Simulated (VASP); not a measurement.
Computed with modified Becke-Johnson potential (mBJ) with spin-orbit coupling, VASP's PBE PAW potentials (set 64) (plane waves; VASP).

VASP input:

POSCAR:
```
InP
1.0
  4.2938004673   0.0000000000   0.0000000000
  0.0000000000   4.2938004673   0.0000000000
  0.0000000000   0.0000000000   5.6449135615
In P
2 2
Cart
  0.0000000000   0.0000000000   0.0000000000
  2.1469002336   2.1469002336   2.8224567808
  2.1469002336   0.0000000000   1.4112283904
  0.0000000000   2.1469002336   4.2336851711
```

**INCAR**
```
SYSTEM = InP
PREC = Accurate
ENCUT = 400
EDIFF = 1E-6
NELM = 200
ALGO = Normal
LREAL = .FALSE.
LASPH = .TRUE.
ISMEAR = 0
SIGMA = 0.05
METAGGA = MBJ
LMIXTAU = .TRUE.
LMAXMIX = 4
LWAVE = .FALSE.
LCHARG = .FALSE.
LORBIT = 11
ISIF = 0
LSORBIT = .TRUE.
MAGMOM = 0 0 0 0 0 0 0 0 0 0 0 0
GGA_COMPAT = .FALSE.
```

File KPOINTS:
```
Automatic
0
Gamma
5 5 4
```

KPOINTS_OPT:
```
k-points along high-symmetry lines
15
Line-mode
Reciprocal
  0.000000   0.000000   0.000000 ! GAMMA
  0.500000   0.500000   0.000000 ! S

  0.000000   0.000000   0.000000 ! GAMMA
  0.000000   0.000000   0.500000 ! Z

  0.000000   0.000000   0.000000 ! GAMMA
  0.500000   0.000000   0.000000 ! X

  0.000000   0.000000   0.000000 ! GAMMA
  0.000000   0.500000   0.000000 ! Y

  0.000000   0.000000   0.000000 ! GAMMA
  0.500000   0.000000   0.500000 ! U

  0.000000   0.000000   0.000000 ! GAMMA
  0.000000   0.500000   0.500000 ! T

  0.500000   0.500000   0.000000 ! S
  0.500000   0.500000   0.500000 ! R

  0.000000   0.000000   0.500000 ! Z
  0.500000   0.500000   0.500000 ! R
```

POTCAR, in this order: In_d P (PBE.64 set). Program: vasp_ncl.

Output of the run:

OSZICAR:
```
       N       E                     dE             d eps       ncg     rms          rms(c)
DAV:   1     0.948444757906E+03    0.94844E+03   -0.13750E+04  1848   0.153E+03
DAV:   2     0.654665987979E+03   -0.29378E+03   -0.28765E+03  1848   0.412E+02
DAV:   3     0.615717557378E+03   -0.38948E+02   -0.37982E+02  2172   0.178E+02
DAV:   4     0.613511402641E+03   -0.22062E+01   -0.21961E+01  2292   0.417E+01
DAV:   5     0.613390506322E+03   -0.12090E+00   -0.12086E+00  3376   0.824E+00    0.151E+01
DAV:   6     0.613517496631E+03    0.12699E+00   -0.23980E+01  2092   0.505E+01    0.920E+00
DAV:   7     0.610828229826E+03   -0.26893E+01   -0.79175E+01  2244   0.665E+01    0.767E+00
DAV:   8     0.613648737030E+03    0.28205E+01   -0.60090E+00  1892   0.221E+01    0.467E+00
DAV:   9     0.614304401642E+03    0.65566E+00   -0.77367E-01  2084   0.638E+00    0.484E+00
DAV:  10     0.616325234437E+03    0.20208E+01   -0.34327E+00  2048   0.118E+01    0.294E+00
DAV:  11     0.616415532395E+03    0.90298E-01   -0.80317E-01  1900   0.501E+00    0.351E+00
DAV:  12     0.616073106586E+03   -0.34243E+00   -0.39244E-01  1988   0.358E+00    0.537E+00
DAV:  13     0.616853588201E+03    0.78048E+00   -0.20478E-01  1888   0.279E+00    0.133E+00
DAV:  14     0.617039060070E+03    0.18547E+00   -0.21659E-01  2072   0.295E+00    0.902E-01
DAV:  15     0.617079289156E+03    0.40229E-01   -0.22155E-02  2360   0.952E-01    0.801E-01
DAV:  16     0.617009143938E+03   -0.70145E-01   -0.33928E-03  2028   0.511E-01    0.804E-01
DAV:  17     0.617061661823E+03    0.52518E-01   -0.62258E-03  1984   0.762E-01    0.631E-01
DAV:  18     0.617082850592E+03    0.21189E-01   -0.47528E-02  1924   0.114E+00    0.515E-01
DAV:  19     0.617101931097E+03    0.19081E-01   -0.50011E-03  2300   0.559E-01    0.509E-01
DAV:  20     0.617136731469E+03    0.34800E-01   -0.91829E-04  2108   0.398E-01    0.281E-01
DAV:  21     0.617120199157E+03   -0.16532E-01   -0.11963E-03  1888   0.199E-01    0.105E-01
DAV:  22     0.617116765947E+03   -0.34332E-02   -0.35139E-04  2056   0.117E-01    0.986E-02
DAV:  23     0.617122822977E+03    0.60570E-02   -0.11553E-04  2204   0.900E-02    0.777E-02
DAV:  24     0.617124090655E+03    0.12677E-02   -0.30729E-04  1900   0.861E-02    0.960E-02
DAV:  25     0.617128988102E+03    0.48974E-02   -0.16967E-04  2240   0.114E-01    0.521E-02
DAV:  26     0.617133688650E+03    0.47005E-02   -0.38887E-05  2100   0.590E-02    0.319E-02
DAV:  27     0.617141223252E+03    0.75346E-02   -0.11143E-05  1692   0.197E-02    0.188E-02
DAV:  28     0.617141750493E+03    0.52724E-03   -0.37358E-06  1864   0.142E-02    0.143E-02
DAV:  29     0.617143170259E+03    0.14198E-02   -0.16086E-06  1568   0.117E-02    0.280E-02
DAV:  30     0.617141789222E+03   -0.13810E-02   -0.23190E-06  1552   0.114E-02    0.186E-02
DAV:  31     0.617139331431E+03   -0.24578E-02   -0.90165E-07  1028   0.150E-02    0.311E-03
DAV:  32     0.617138847155E+03   -0.48428E-03   -0.32868E-07   952   0.748E-03    0.281E-03
DAV:  33     0.617138396420E+03   -0.45074E-03   -0.10091E-07   948   0.449E-03    0.387E-03
DAV:  34     0.617138126767E+03   -0.26965E-03   -0.32968E-07  1092   0.348E-03    0.427E-03
DAV:  35     0.617138331705E+03    0.20494E-03   -0.96130E-08   948   0.291E-03    0.219E-03
DAV:  36     0.617138537744E+03    0.20604E-03   -0.10443E-07   948   0.474E-03    0.705E-04
DAV:  37     0.617138531978E+03   -0.57659E-05   -0.18566E-08   948   0.155E-03    0.476E-04
DAV:  38     0.617138685846E+03    0.15387E-03   -0.12372E-08   936   0.114E-03    0.754E-04
DAV:  39     0.617138686417E+03    0.57075E-06   -0.46805E-09   936   0.720E-04
   1 F= 0.61713869E+03 E0= 0.61713869E+03  d E =-.457194E-13  mag=     0.0000     0.0000     0.0000
       N       E                     dE             ncg
       N       E                     dE             ncg
       N       E                     dE             ncg
       N       E                     dE             ncg
       N       E                     dE             ncg
       N       E                     dE             ncg
```

OUTCAR:
```
------------------------ aborting loop because EDIFF is reached ----------------------------------------
  volume of cell :      104.07
      direct lattice vectors                 reciprocal lattice vectors
     4.293800467  0.000000000  0.000000000     0.232893915  0.000000000  0.000000000
     0.000000000  4.293800467  0.000000000     0.000000000  0.232893915  0.000000000
     0.000000000  0.000000000  5.644913562     0.000000000  0.000000000  0.177150631
  FREE ENERGIE OF THE ION-ELECTRON SYSTEM (eV)
  ---------------------------------------------------
  free  energy   TOTEN  =       617.1386864166 eV

  energy  without entropy=      617.1386864166  energy(sigma->0) =      617.13868642

     CMBJ =    1.0000

     CMBJA=   -0.0120

     CMBJB=    1.0230

     CMBJE=    0.5000

    CMBJ =    1.2198

 total charge

# of ion       s       p       d       tot
------------------------------------------
    1        0.751   0.741   9.917  11.409
    2        0.751   0.741   9.917  11.409
    3        0.999   1.528   0.000   2.528
    4        0.999   1.528   0.000   2.528
--------------------------------------------------
tot          3.500   4.539  19.834  27.873

 magnetization (x)

# of ion       s       p       d       tot
------------------------------------------
    1       -0.000   0.000   0.000   0.000
    2       -0.000   0.000   0.000   0.000
    3        0.000   0.000   0.000   0.000
    4        0.000   0.000   0.000   0.000
--------------------------------------------------
tot         -0.000   0.000   0.000   0.000

 magnetization (y)

# of ion       s       p       d       tot
------------------------------------------
    1       -0.000   0.000   0.000  -0.000
    2       -0.000   0.000   0.000  -0.000
    3        0.000   0.000   0.000   0.000
    4        0.000   0.000   0.000   0.000
--------------------------------------------------
tot          0.000   0.000   0.000   0.000

 magnetization (z)

# of ion       s       p       d       tot
------------------------------------------
    1       -0.000   0.000   0.000   0.000
    2       -0.000   0.000   0.000   0.000
    3        0.000  -0.000   0.000  -0.000
    4       -0.000  -0.000   0.000  -0.000
--------------------------------------------------
tot          0.000  -0.000   0.000  -0.000

 Ion:    1  E_soc:     -0.0646872

 Ion:    2  E_soc:     -0.0646872

 Ion:    3  E_soc:     -0.0010425

 Ion:    4  E_soc:     -0.0010425
```
(Selected blocks of OUTCAR.)

**OUTCAR**
```
 val. band max:        4.9357252756   @ k =   0.0000   0.0000   0.0000

 cond. band min:       6.1824741518   @ k =   0.0000   0.0000   0.0000


 Fermi energy:         5.1731225457

 k-point     1 :       0.0000    0.0000    0.0000
  band No.  band energies     occupation
      1     -10.1983      1.00000
      2     -10.1983      1.00000
      3     -10.1731      1.00000
      4     -10.1731      1.00000
      5     -10.1501      1.00000
      6     -10.1501      1.00000
      7     -10.1338      1.00000
      8     -10.1338      1.00000
      9      -9.3867      1.00000
     10      -9.3867      1.00000
     11      -9.3709      1.00000
     12      -9.3709      1.00000
     13      -9.2714      1.00000
     14      -9.2714      1.00000
     15      -9.2691      1.00000
     16      -9.2691      1.00000
     17      -9.2454      1.00000
     18      -9.2454      1.00000
     19      -9.2191      1.00000
     20      -9.2191      1.00000
     21      -6.3380      1.00000
     22      -6.3380      1.00000
     23      -4.0591      1.00000
     24      -4.0591      1.00000
     25      -0.2048      1.00000
     26      -0.2048      1.00000
     27       2.3799      1.00000
     28       2.3799      1.00000
     29       2.4638      1.00000
     30       2.4638      1.00000
     31       4.5855      1.00000
     32       4.5855      1.00000
     33       4.6538      1.00000
     34       4.6538      1.00000
     35       4.9357      1.00000
     36       4.9357      1.00000
     37       6.1825      0.00000
     38       6.1825      0.00000
     39       7.0567      0.00000
     40       7.0567      0.00000
     41       7.2730      0.00000
     42       7.2730      0.00000
     43       9.2016      0.00000
     44       9.2016      0.00000

 k-point     2 :       0.2000    0.0000    0.0000
  band No.  band energies     occupation
      1     -10.2169      1.00000
      2     -10.1792      1.00000
      3     -10.1785      1.00000
      4     -10.1730      1.00000
...
```

mBJ is a potential without an energy functional, so only the levels count.

The compound is InP in the zinc blende structure. This cell is a film held at an in-plane strain of +3 % and +3 %.
